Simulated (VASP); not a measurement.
# TmGa3Hg3As2N4 (P1) in VASP: runs at scaled volumes

Single points of TmGa3Hg3As2N4 at other volumes, in PBE.

Everything below comes from runs of VASP 6.6.1. Logs are shortened: lines on timing, memory, paths and dates and some standing lists are left out, and cuts for length are marked.

### 1 The undisturbed crystal

The typed cell holds 13 atoms: a = 3.214 Å, b = 8.382 Å, c = 9.823 Å, α = 85.10°, β = 81.21°, γ = 79.91°.

The cell was built by a generator and needn't be a form met in nature.

### 2 Equation of state, PBE, collinear spin, ferromagnetic start, 18.98 Å³/atom (volume scaled by 0.96)

Input file INCAR:

```
SYSTEM = TmGa3Hg3As2N4
PREC = Accurate
ENCUT = 520
EDIFF = 1E-7
ISMEAR = -1
SIGMA = 0.05
LREAL = .False.
LASPH = .True.
NELM = 150
ALGO = Normal
ISIF = 2
LWAVE = .False.
LCHARG = .False.
ISPIN = 2
MAGMOM = 2 0 0 0 0 0 0 0 0 0 0 0 0
LORBIT = 11
LMAXMIX = 6
GGA = PE
NBANDS = 80
KPAR = 4
```

Input file KPOINTS:

```
Automatic mesh
0
Gamma
  9 4 3
  0 0 0
```

Input file POSCAR:

```
TmGa3Hg3As2N4
1.0
    3.1703156216     -0.0027818872      0.0222452329
    1.4560220141      8.1392988980     -0.0036795884
    1.4138497877      0.5916738712      9.5680446066
Tm Ga Hg As N
1 3 3 2 4
Direct
    0.7546000000      0.9388600000      0.0431400000
    0.0359900000      0.3179100000      0.0616500000
    0.9632900000      0.6929900000      0.8500900000
    0.6331500000      0.3447000000      0.8242500000
    0.8564800000      0.3077700000      0.4139800000
    0.3131100000      0.6319400000      0.2308600000
    0.0558400000      0.7879300000      0.5856300000
    0.1409000000      0.9215000000      0.3096200000
    0.7997300000      0.1513900000      0.6413300000
    0.0558900000      0.4612700000      0.8753600000
    0.9047600000      0.4389500000      0.2220600000
    0.3717200000      0.8030200000      0.9356800000
    0.6145600000      0.2017700000      0.0063400000
```

Potentials or basis: VASP PAW PBE potentials, release 64 (Tm, Ga_d, Hg, As, N).

Started as:

```bash
cat potpaw_PBE.64/Tm/POTCAR potpaw_PBE.64/Ga_d/POTCAR potpaw_PBE.64/Hg/POTCAR potpaw_PBE.64/As/POTCAR potpaw_PBE.64/N/POTCAR > POTCAR
mpirun -np 4 vasp_std > vasp.out
```

OUTCAR:

```text
SYSTEM = TmGa3Hg3As2N4
   PREC = Accurate
   ENCUT = 520
   EDIFF = 1E-7
   ISMEAR = -1
   LREAL = .False.
   LASPH = .True.
   NELM = 150
   ISIF = 2
   ISPIN = 2
   LORBIT = 11
   GGA = PE

 Found     55 irreducible k-points:

 Following reciprocal coordinates:
            Coordinates               Weight
  0.000000  0.000000  0.000000      1.000000
  0.111111  0.000000 -0.000000      2.000000
  0.222222  0.000000  0.000000      2.000000
  0.333333  0.000000  0.000000      2.000000
  0.444444  0.000000  0.000000      2.000000
 -0.000000  0.250000  0.000000      2.000000
   k-points           NKPTS =     55   k-points in BZ     NKDIM =     55   number of bands    NBANDS=     80
   number of dos      NEDOS =    301   number of ions     NIONS =     13
   total plane-waves  NPLWV = 110592
   dimension x,y,z NGX =    24 NGY =   64 NGZ =   72
   dimension x,y,z NGXF=    48 NGYF=  128 NGZF=  144
   ions per type =               1   3   3   2   4
   NGX,Y,Z   is equivalent  to a cutoff of  12.58, 12.87, 12.35 a.u.
   NGXF,Y,Z  is equivalent  to a cutoff of  25.17, 25.74, 24.71 a.u.
 SYSTEM =  TmGa3Hg3As2N4
   PREC   = accura    normal or accurate (medium, high low for compatibility)
   ISTART =      0    job   : 0-new  1-cont  2-samecut
   ICHARG =      2    charge: 1-file 2-atom 10-const
   ISPIN  =      2    spin polarized calculation?
   LNONCOLLINEAR =      F non collinear calculations
   LSORBIT =      F    spin-orbit coupling
   LASPH  =      T    aspherical Exc in radial PAW
   ENCUT  =  520.0 eV  38.22 Ry    6.18 a.u.   5.89 15.37 18.02*2*pi/ulx,y,z
   NELM   =    150;   NELMIN=  2; NELMDL= -5     # of ELM steps
   EDIFF  = 0.1E-06   stopping-criterion for ELM
   LREAL  =      F    real-space projection
   EDIFFG = 0.1E-05   stopping-criterion for IOM
   NSW    =      0    number of steps for IOM
   IBRION =     -1    ionic relax: 0-MD 1-quasi-New 2-CG
   NFREE  =      0    steps in history (QN), initial steepest desc. (CG)
   ISIF   =      2    stress and relaxation
   ISYM   =      2    0-nonsym 1-usesym 2-fastsym
   POTIM  = 0.5000    time-step for ionic-motion
   TEBEG  =    0.0;   TEEND  =   0.0 temperature during run
   PSTRESS=    0.0 pullay stress
   NELECT =     128.0000    total number of electrons
   NUPDOWN=      -1.0000    fix difference up-down
   EMIN   =  10.00;   EMAX   =-10.00  energy-range for DOS
   EFERMI =   0.00;   METHOD = LEGACY
   ISMEAR =    -1;   SIGMA  =   0.05  broadening in eV -4-tet -1-fermi 0-gaus
   EFERMI_NEDOS =   21; number of points for ismear=-14 and -15
   IALGO  =     38    algorithm
   IMIX   =      4    mixing-type and parameters
     AMIX     =   0.40;   BMIX     =  1.00
     AMIX_MAG =   1.60;   BMIX_MAG =  1.00
  volume/ion in A,a.u.               =      18.98       128.06
  Fermi-wavevector in a.u.,A,eV,Ry     =   1.315485  2.485907 23.544909  1.730502
  Thomas-Fermi vector in A             =   2.445665
   LORBIT       =     11    0 simple, 1 ext, 2 COOP (PROOUT), +10 PAW based schemes
   GGA     = PE    functional components
   LHFCALC =     F    Hartree Fock is set to
   AEXX    =    0.0000 exact exchange contribution
   IVDW    =     0    specifies the selected vdW correction
   LEPSILON=     F    determine dielectric tensor
   LRPA    =     F    only Hartree local field effects (RPA)
 spin polarized calculation
  energy-cutoff  :      520.00
  volume of cell :      246.70
 maximum number of plane-waves:      6673
   NGX = 11   NGY = 31   NGZ = 37

 number of electron     128.0000003 magnetization       1.7616785

 Free energy of the ion-electron system (eV)
  ---------------------------------------------------
  ext. energy  EPLUGINS =         0.00000000
  ---------------------------------------------------
  free energy    TOTEN  =       -56.19161948 eV

  energy without entropy =      -56.11002093  energy(sigma->0) =      -56.15082020

 E-fermi :   2.8844     XC(G=0): -10.0779

 val. band max:        2.8842296273   @ k =   0.4444   0.0000   0.3333
 cond. band min:       2.8863521731   @ k =  -0.2222   0.2500   0.0000
 fundamental gap:      0.0021225458
 Fermi energy:         2.8843693722

 spin component 1

 k-point     1 :       0.0000    0.0000    0.0000
  band No.  band energies     occupation
      1     -47.1991      1.00000
      2     -20.5375      1.00000
      3     -20.4074      1.00000
      4     -19.9090      1.00000
      5     -13.0837      1.00000
      6     -12.4631      1.00000
[... 68 lines left out ...]
     75       7.6573      0.00000
     76       8.1356      0.00000

 k-point     2 :       0.1111    0.0000   -0.0000
  band No.  band energies     occupation
      1     -47.1933      1.00000
      2     -20.5184      1.00000
      3     -20.3944      1.00000
      4     -20.0218      1.00000
      5     -13.0342      1.00000
      6     -12.4239      1.00000
[... 68 lines left out ...]
     75       7.8144      0.00000
     76       8.4180      0.00000

 k-point     3 :       0.2222    0.0000    0.0000
  band No.  band energies     occupation
      1     -47.1785      1.00000
      2     -20.4797      1.00000
      3     -20.3627      1.00000
      4     -20.2833      1.00000
      5     -12.9247      1.00000
      6     -12.3268      1.00000
[... 68 lines left out ...]
     75       8.0616      0.00000
     76       8.5574      0.00000

 k-point     4 :       0.3333    0.0000    0.0000
  band No.  band energies     occupation
      1     -47.1617      1.00000
      2     -20.6230      1.00000
      3     -20.3846      1.00000
      4     -20.3157      1.00000
      5     -12.8291      1.00000
      6     -12.2319      1.00000
[... 68 lines left out ...]
     75       7.9128      0.00000
     76       8.1430      0.00000

 k-point     5 :       0.4444    0.0000    0.0000
  band No.  band energies     occupation
      1     -47.1506      1.00000
      2     -20.8002      1.00000
      3     -20.3556      1.00000
      4     -20.2865      1.00000
      5     -12.7821      1.00000
      6     -12.1903      1.00000
[... 68 lines left out ...]
     75       7.6628      0.00000
     76       7.9976      0.00000

 k-point     6 :      -0.0000    0.2500    0.0000
  band No.  band energies     occupation
      1     -47.1991      1.00000
      2     -20.5376      1.00000
      3     -20.4074      1.00000
      4     -19.9090      1.00000
      5     -13.0756      1.00000
      6     -12.4591      1.00000
[... 68 lines left out ...]
     75       7.8779      0.00000
     76       8.3211      0.00000

 [... further k-points ...]

 spin component 2

 k-point     1 :       0.0000    0.0000    0.0000
  band No.  band energies     occupation
      1     -46.4918      1.00000
      2     -20.0681      1.00000
      3     -19.9319      1.00000
      4     -19.4378      1.00000
      5     -13.0706      1.00000
      6     -12.4794      1.00000
[... 68 lines left out ...]
     75       7.6928      0.00000
     76       8.1878      0.00000

 k-point     2 :       0.1111    0.0000   -0.0000
  band No.  band energies     occupation
      1     -46.4856      1.00000
      2     -20.0474      1.00000
      3     -19.9185      1.00000
      4     -19.5563      1.00000
      5     -13.0214      1.00000
      6     -12.4391      1.00000
[... 68 lines left out ...]
     75       7.8490      0.00000
     76       8.4787      0.00000

 k-point     3 :       0.2222    0.0000    0.0000
  band No.  band energies     occupation
      1     -46.4700      1.00000
      2     -20.0101      1.00000
      3     -19.8849      1.00000
      4     -19.8267      1.00000
      5     -12.9128      1.00000
      6     -12.3362      1.00000
[... 68 lines left out ...]
     75       8.1048      0.00000
     76       8.6133      0.00000

 k-point     4 :       0.3333    0.0000    0.0000
  band No.  band energies     occupation
      1     -46.4522      1.00000
      2     -20.1878      1.00000
      3     -19.8972      1.00000
      4     -19.8413      1.00000
      5     -12.8182      1.00000
      6     -12.2259      1.00000
[... 68 lines left out ...]
     75       7.9441      0.00000
     76       8.2012      0.00000

 k-point     5 :       0.4444    0.0000    0.0000
  band No.  band energies     occupation
      1     -46.4405      1.00000
      2     -20.3739      1.00000
      3     -19.8628      1.00000
      4     -19.8120      1.00000
      5     -12.7719      1.00000
      6     -12.1709      1.00000
[... 68 lines left out ...]
     75       7.6883      0.00000
     76       8.0534      0.00000

 k-point     6 :      -0.0000    0.2500    0.0000
  band No.  band energies     occupation
      1     -46.4918      1.00000
      2     -20.0682      1.00000
      3     -19.9320      1.00000
      4     -19.4378      1.00000
      5     -13.0626      1.00000
      6     -12.4749      1.00000
[... 68 lines left out ...]
     75       7.8991      0.00000
     76       8.3598      0.00000

 [... further k-points ...]

 [bands above 76 left out]

------------------------ aborting loop because EDIFF is reached ----------------------------------------

  FORCE on cell =-STRESS in cart. coord.  units (eV):
  Direction    XX          YY          ZZ          XY          YZ          ZX
  --------------------------------------------------------------------------------------
  -------------------------------------------------------------------------------------
  Total        6.2060882      8.7160587      6.9536106     -0.0896659      0.2210109      0.0384575
  in kB       40.3043771     56.6049510     45.1590332     -0.5823195      1.4353174      0.2497554
  external PRESSURE =      47.3561204 kB  Pullay stress =       0.0000000 kB

 VOLUME and BASIS-vectors are now :
 -----------------------------------------------------------------------------
  energy-cutoff  :      520.00
  volume of cell :      246.70
      direct lattice vectors                 reciprocal lattice vectors
     3.170315622 -0.002781887  0.022245233     0.315679238 -0.056490702 -0.043153953
     1.456022014  8.139298898 -0.003679588     0.000161242  0.122828416 -0.007619356
     1.413849788  0.591673871  9.568044607    -0.000733877  0.000178574  0.104611964

 POSITION                                       TOTAL-FORCE (eV/Angst)
 -----------------------------------------------------------------------------------
      3.82031      7.66509      0.42610         0.113461     -0.107531      0.417750
      0.66415      2.62394      0.58950         0.010275     -0.162795      0.004121
      5.26484      6.14075      8.15258        -0.005942      0.175458      0.015157
      3.67454      3.29154      7.89928        -0.002003     -0.042436     -0.147708
      3.74874      2.74759      3.97890        -0.009602     -0.128763      0.201609
      2.23918      5.27927      2.21352        -0.005289      0.218806     -0.045980
      2.15227      6.75954      5.60168         0.005935     -0.014523     -0.208671
      2.22618      7.68317      2.96220         0.003075      0.292464      0.368496
      3.66257      1.60944      6.15351        -0.016058     -0.305635      0.143142
      2.08644      4.27219      8.37503        -0.007312      0.072818     -0.107839
      3.82146      3.70162      2.14319         0.019181      0.025088     -0.136903
      3.67060      7.08860      8.95794        -0.047513     -0.558692     -0.444742
      2.25109      1.64431      0.07359        -0.058209      0.535741     -0.058432
 -----------------------------------------------------------------------------------
    total drift:                                0.001362      0.000953     -0.001938

  FREE ENERGIE OF THE ION-ELECTRON SYSTEM (eV)
  ---------------------------------------------------
  free  energy   TOTEN  =       -56.1916194752 eV

  energy  without entropy=      -56.1100209254  energy(sigma->0) =      -56.15082020

 total charge

# of ion       s       p       d       f       tot
--------------------------------------------------
    1        2.159   6.057   0.684  12.312  21.212
    2        0.802   0.880  10.185   0.000  11.867
    3        0.812   0.826  10.109   0.000  11.747
    4        0.829   0.865  10.131   0.000  11.825
    5        0.871   0.400   9.305   0.000  10.576
    6        0.779   0.439   9.348   0.000  10.566
    7        0.918   0.255   9.312   0.000  10.486
    8        1.269   1.410   0.027   0.000   2.706
    9        1.275   1.402   0.030   0.000   2.707
   10        1.238   2.504   0.000   0.000   3.742
   11        1.258   2.382   0.000   0.000   3.640
   12        1.254   2.414   0.000   0.000   3.668
   13        1.248   2.495   0.000   0.000   3.743
--------------------------------------------------
tot         14.712  22.329  59.132  12.312 108.485

 magnetization (x)

# of ion       s       p       d       f       tot
--------------------------------------------------
    1        0.002  -0.016   0.004   1.623   1.613
    2        0.001   0.003   0.000   0.000   0.004
    3       -0.000   0.003   0.004   0.000   0.006
    4       -0.000   0.002   0.001   0.000   0.003
    5        0.000   0.001  -0.001   0.000   0.000
    6        0.003  -0.000  -0.007   0.000  -0.004
    7        0.003   0.005   0.001   0.000   0.009
    8       -0.000   0.012  -0.000   0.000   0.011
    9        0.001   0.012   0.000   0.000   0.013
   10        0.001   0.010   0.000   0.000   0.011
   11       -0.002  -0.053   0.000   0.000  -0.054
   12        0.002   0.067   0.000   0.000   0.069
   13        0.000   0.016   0.000   0.000   0.016
--------------------------------------------------
tot          0.010   0.061   0.002   1.623   1.696
```

It took 78 min on 4 MPI ranks of Intel Xeon Platinum 8559C (Emerald Rapids), shared host; peak memory 1.6 GiB.

What came out:

```
Free energy                                           : -56.1916 eV
Pressure                                              : 4.7 GPa
Largest force                                         : 0.716 eV/Å
Band gap on the k mesh                                : none (metal or under the smearing width)
Net moment                                            : 1.76 μB per cell
Site moments                                          : Tm +1.61; Ga +0.00, +0.01; Hg +0.00, -0.00, +0.01; As +0.01; N +0.01, -0.05, +0.07, +0.02 μB
Valence electrons inside the program's atomic spheres : Tm 21.21; Ga 11.87, 11.75, 11.82; Hg 10.58, 10.57, 10.49; As 2.71; N 3.74, 3.64, 3.67
```

Caveat: the magnetic or orbital state may not be the lowest; without U or exact exchange the f levels are misplaced, which can close gaps and shift moments and volumes.
